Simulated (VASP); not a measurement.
```
Cd
1.0
    1.49657    -2.59213     0.01944
    1.49657     2.59213    -0.01944
    0.00000    -0.04388     5.85101
Cd
2
Cartesian
  1.49657   0.85307   1.45627
  1.49657  -0.89696   4.39474
```

Computed with PBE GGA, VASP's PBE PAW potentials (set 64) (plane waves; VASP). Numerical set-up: 480 eV cut-off, 14×14×6 Γ-centred mesh, first-order Methfessel-Paxton smearing of 0.10 eV, potentials Cd.

Question: Give the stress tensor in GPa (positive for a compressed cell).

Answer: 
```
0.94  0.00  0.00
0.00  1.03  0.15
0.00  0.15  1.14
```
The pressure is its mean diagonal, 1.04 GPa.

The compound is Cd in the hcp structure. This cell was strained or had an atom moved on purpose.
